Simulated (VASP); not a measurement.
OSZICAR of a VASP run on CuAu (L1_0):

### OSZICAR
```
       N       E                     dE             d eps       ncg     rms          rms(c)
DAV:   1     0.132251561003E+03    0.13225E+03   -0.11515E+04  4336   0.212E+03
DAV:   2    -0.422380804459E+01   -0.13648E+03   -0.13051E+03  4354   0.340E+02
DAV:   3    -0.886037292205E+01   -0.46366E+01   -0.45844E+01  5168   0.731E+01
DAV:   4    -0.891066228170E+01   -0.50289E-01   -0.50268E-01  4978   0.641E+00
DAV:   5    -0.891203110015E+01   -0.13688E-02   -0.13688E-02  6174   0.115E+00    0.125E+01
DAV:   6    -0.837397492774E+01    0.53806E+00   -0.10290E+01  4343   0.959E+01    0.590E+00
DAV:   7    -0.784303691934E+01    0.53094E+00   -0.36769E+00  5349   0.100E+02    0.607E+00
DAV:   8    -0.778864085999E+01    0.54396E-01   -0.26549E-01  5991   0.131E+01    0.292E+00
DAV:   9    -0.778038456421E+01    0.82563E-02   -0.26028E-02  6468   0.414E+00    0.194E-01
DAV:  10    -0.777975703618E+01    0.62753E-03   -0.54296E-03  6148   0.122E+00    0.137E-01
DAV:  11    -0.777969742644E+01    0.59610E-04   -0.37733E-04  6339   0.574E-01    0.419E-02
DAV:  12    -0.777968839239E+01    0.90341E-05   -0.46064E-05  6474   0.237E-01    0.998E-03
DAV:  13    -0.777968811501E+01    0.27738E-06   -0.13163E-06  3258   0.118E-02
   1 F= -.77796881E+01 E0= -.77793368E+01  d E =-.777969E+01
       N       E                     dE             d eps       ncg     rms          rms(c)
DAV:   1    -0.817687949868E+01   -0.39719E+00   -0.59545E+00  4312   0.506E+01    0.501E+00
DAV:   2    -0.799107622842E+01    0.18580E+00   -0.34807E+00  4252   0.583E+01    0.310E+00
DAV:   3    -0.779164125563E+01    0.19943E+00   -0.11981E+00  4735   0.521E+01    0.162E+00
DAV:   4    -0.778188970780E+01    0.97515E-02   -0.59265E-02  6185   0.589E+00    0.824E-01
DAV:   5    -0.777905065766E+01    0.28391E-02   -0.71043E-03  6391   0.220E+00    0.129E-01
DAV:   6    -0.777884644403E+01    0.20421E-03   -0.12104E-03  6212   0.703E-01    0.462E-02
DAV:   7    -0.777884692023E+01   -0.47620E-06   -0.98875E-05  6318   0.337E-01    0.246E-02
DAV:   8    -0.777884299892E+01    0.39213E-05   -0.16825E-05  5952   0.157E-01    0.261E-03
DAV:   9    -0.777884294435E+01    0.54567E-07   -0.71938E-07  2471   0.291E-02
   2 F= -.77788429E+01 E0= -.77784364E+01  d E =0.845171E-03
       N       E                     dE             d eps       ncg     rms          rms(c)
DAV:   1    -0.788882656340E+01   -0.10998E+00   -0.16631E+00  4328   0.276E+01    0.241E+00
DAV:   2    -0.782147205328E+01    0.67355E-01   -0.69752E-01  4238   0.272E+01    0.140E+00
DAV:   3    -0.779292625095E+01    0.28546E-01   -0.30847E-01  4546   0.195E+01    0.122E+00
DAV:   4    -0.778476783763E+01    0.81584E-02   -0.19237E-02  5349   0.530E+00    0.563E-01
DAV:   5    -0.778335520475E+01    0.14126E-02   -0.45522E-03  5885   0.236E+00    0.962E-02
DAV:   6    -0.778330494017E+01    0.50265E-04   -0.55751E-04  6419   0.678E-01    0.136E-02
DAV:   7    -0.778330705410E+01   -0.21139E-05   -0.84180E-06  4837   0.328E-02    0.564E-03
DAV:   8    -0.778330656568E+01    0.48842E-06   -0.26278E-07  2562   0.155E-02
   3 F= -.77833066E+01 E0= -.77829173E+01  d E =-.361845E-02
       N       E                     dE             d eps       ncg     rms          rms(c)
DAV:   1    -0.778334151300E+01   -0.34459E-04   -0.55075E-04  4341   0.495E-01    0.457E-02
DAV:   2    -0.778332212518E+01    0.19388E-04   -0.26806E-04  4257   0.524E-01    0.310E-02
DAV:   3    -0.778330865305E+01    0.13472E-04   -0.11781E-04  4657   0.411E-01    0.225E-02
DAV:   4    -0.778330618662E+01    0.24664E-05   -0.64575E-06  4735   0.888E-02    0.104E-02
DAV:   5    -0.778330568835E+01    0.49827E-06   -0.11727E-06  2256   0.387E-02
   4 F= -.77833057E+01 E0= -.77829157E+01  d E =-.361757E-02
       N       E                     dE             d eps       ncg     rms          rms(c)
DAV:   1    -0.778480726915E+01   -0.15011E-02   -0.56852E-02  4655   0.229E+00    0.215E-01
DAV:   2    -0.778412044024E+01    0.68683E-03   -0.10212E-03  6251   0.901E-01    0.136E-01
DAV:   3    -0.778393261616E+01    0.18782E-03   -0.11722E-03  5066   0.125E+00    0.116E-01
DAV:   4    -0.778374919114E+01    0.18343E-03   -0.57341E-04  5528   0.844E-01    0.188E-02
DAV:   5    -0.778375058940E+01   -0.13983E-05   -0.21807E-05  4442   0.499E-02    0.108E-02
DAV:   6    -0.778375050509E+01    0.84305E-07   -0.14358E-06  2928   0.360E-02
   5 F= -.77837505E+01 E0= -.77834133E+01  d E =-.444817E-03
       N       E                     dE             d eps       ncg     rms          rms(c)
DAV:   1    -0.779481478075E+01   -0.11064E-01   -0.51350E-01  4655   0.689E+00    0.650E-01
DAV:   2    -0.778846050788E+01    0.63543E-02   -0.87243E-03  6221   0.257E+00    0.398E-01
DAV:   3    -0.778656780583E+01    0.18927E-02   -0.10258E-02  5119   0.366E+00    0.330E-01
DAV:   4    -0.778507356909E+01    0.14942E-02   -0.50428E-03  5483   0.256E+00    0.541E-02
DAV:   5    -0.778508687274E+01   -0.13304E-04   -0.19500E-04  4406   0.146E-01    0.328E-02
DAV:   6    -0.778508642040E+01    0.45233E-06   -0.15913E-05  6085   0.112E-01    0.760E-03
DAV:   7    -0.778508579369E+01    0.62671E-06   -0.27674E-06  2764   0.625E-02
   6 F= -.77850858E+01 E0= -.77848487E+01  d E =-.178011E-02
       N       E                     dE             d eps       ncg     rms          rms(c)
DAV:   1    -0.782565728860E+01   -0.40571E-01   -0.20719E+00  4620   0.138E+01    0.130E+00
DAV:   2    -0.779963219519E+01    0.26025E-01   -0.32061E-02  6137   0.468E+00    0.775E-01
DAV:   3    -0.779072667826E+01    0.89055E-02   -0.36013E-02  5277   0.666E+00    0.573E-01
DAV:   4    -0.778619123646E+01    0.45354E-02   -0.17712E-02  5405   0.494E+00    0.105E-01
DAV:   5    -0.778623358644E+01   -0.42350E-04   -0.65356E-04  4507   0.272E-01    0.651E-02
DAV:   6    -0.778623209891E+01    0.14875E-05   -0.60387E-05  6212   0.205E-01    0.140E-02
DAV:   7    -0.778622976892E+01    0.23300E-05   -0.12041E-05  5773   0.117E-01    0.396E-03
DAV:   8    -0.778622978619E+01   -0.17263E-07   -0.27938E-07  2261   0.686E-03
   7 F= -.77862298E+01 E0= -.77861048E+01  d E =-.292410E-02
```

### Question
Which electronic solver shows in the log?

### Answer
It is blocked Davidson (ALGO = Normal, or the opening steps of other solvers). The INCAR had ALGO = Normal.

### Question
Did the electronic steps and the relaxation reach their thresholds?

### Answer
Yes, both did. That doesn't test the cutoff or k-mesh, and the plane-wave set stayed that of the starting cell, so the final energy should come from a fresh run at the relaxed cell. The run stopped with EDIFF = 1E-6, NELM = 100, NSW = 60 and EDIFFG = -0.01 after 7 ionic steps (AM05 GGA, plane waves, VASP's PBE PAW potentials (set 64)).

The compound is CuAu in the L1_0 structure. This run relaxes it. Symmetry was kept, so distortions that lower it aren't found.
